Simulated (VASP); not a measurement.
Data:

```yaml
crystal:
  lattice:
    - [0.00000, 2.77266, 2.77266]
    - [2.77266, 0.00000, 2.77266]
    - [2.77266, 2.77266, 0.00000]
  atoms:
    - { symbol: Ag, position: [0.98533, 0.01333, 0.00594] }
    - { symbol: Cl, position: [0.51467, 0.48667, 0.49406] }
```

Calculation: PBE GGA, VASP's PBE PAW potentials (set 64) (plane waves; VASP). Settings: 300 eV cut-off, 7×7×7 Γ-centred mesh, Gaussian smearing of 0.010 eV, potentials Ag Cl.

At this cut-off the stress carries a Pulay error, which pulls relaxed volumes low.

Task: What does the run give for the energy per atom (σ→0), pressure?

Result: 
| Property | Value |
|---|---|
| energy per atom (σ→0) | -2.694 eV/atom |
| pressure | 1.42 GPa |

The absolute energy has meaning only against runs of the same code, potentials and settings.

The structure comes from a computed database's AgCl entry; how it stands against other phases isn't given here. The cell was not relaxed at this level, atoms are displaced from their ideal sites.
